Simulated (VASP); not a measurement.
Runs of VASP 6.6.1 on AgOsW3. All rows change the cell; the cell of one of them follows. Symmetry: Pm-3m, No. 221, cubic system. The conventional cell has a = 4.744 Å, b = 4.744 Å, c = 4.744 Å, α = 90.00°, β = 90.00°, γ = 90.00°. Ag (site symmetry m-3m) has 12 W at 3.35 Å as nearest neighbours. Os (site symmetry m-3m) is surrounded by 6 W at 2.37 Å. W (site symmetry 4/mmm) is surrounded by 2 Os at 2.37 Å. The cell was built by a generator and needn't be a form met in nature.

```tsv
task	cell	k mesh	cutoff (eV)	mesh quality	gap on the mesh (eV)	pressure (GPa)	relaxed volume (Å³/atom)
single point	species swapped into the EuBPd3 type (Pm-3m, No. 221)	4 × 4 × 4	520	not flagged	none	1.3	-
single point	species swapped into the EuBPd3 type (Pm-3m, No. 221)	4 × 4 × 4	520	coarse	none	106.4	-
single point	species swapped into the EuBPd3 type (Pm-3m, No. 221)	8 × 8 × 8	520	not flagged	none	1.3	-
relaxation of cell and atoms	relaxed from: species swapped into the EuBPd3 type (Pm-3m, No. 221)	8 × 8 × 8	600	not flagged	none	0.0	(a)
relaxation of cell and atoms	relaxed from: species swapped into the EuBPd3 type (Pm-3m, No. 221)	4 × 4 × 4	600	coarse	none	-0.1	21.54
```

Alike in all rows: level PBE; potentials or basis VASP PAW PBE potentials, release 64 (Ag, Os, W_sv); no spin polarisation; smearing gaussian 0.1 eV.

Question: Fill in the values left out.

Answer: (a) 21.52.

Caveats: some runs use coarse meshes; the pressure on the cell as given is tens of GPa (some runs); the volume moved by over 15 % at a fixed basis, so the end points are rough (some runs).

A k mesh can miss the band edges, and the runs leave out spin-orbit coupling on Ag, Os, W.

A gap of «none» marks a metal or a gap under the smearing width.

Wall time of the runs with 5 atoms in the input: PBE single point (3 runs), 13 to 85 s each; PBE cell relaxation (2 runs), 3.8 to 6.3 min each. They ran on one MPI rank of Intel Xeon 6975P-C (Granite Rapids). Launch command: `mpirun -np 1 vasp_std > vasp.out`. Each time covers all that its run computed. The hosts were shared with other jobs, which can slow a run.
